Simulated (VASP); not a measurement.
Input:

```yaml
crystal:
  lattice:
    - [0.00000, 3.05769, 3.05769]
    - [3.05769, 0.00000, 3.05769]
    - [3.05769, 3.05769, 0.00000]
  atoms:
    - { symbol: Cd, position: [0.00000, 0.00000, 0.00000] }
    - { symbol: Te, position: [0.50000, 0.50000, 0.50000] }
```

Calculation: PBE GGA, VASP's PBE PAW potentials (set 64) (plane waves; VASP). Run with 400 eV cut-off, 12×12×12 Γ-centred mesh, tetrahedra with Blöchl corrections, potentials Cd Te.

Unless said otherwise, spin-orbit coupling is left out, though it shifts the bands of the heavy elements here.

Task: Estimate the energy per atom (σ→0), band gap (on the k-mesh) with the smallest direct gap where there is one.

Result: 
```
Property                                                    Result
------------------------  ----------------------------------------
band gap (on the k-mesh)  none (metal, semimetal or under 0.01 eV)
energy per atom (σ→0)                               -2.225 eV/atom
```

The structure was generated: CdTe was put into the rock salt type (Fm-3m), which need not be its known phase. It was relaxed first.
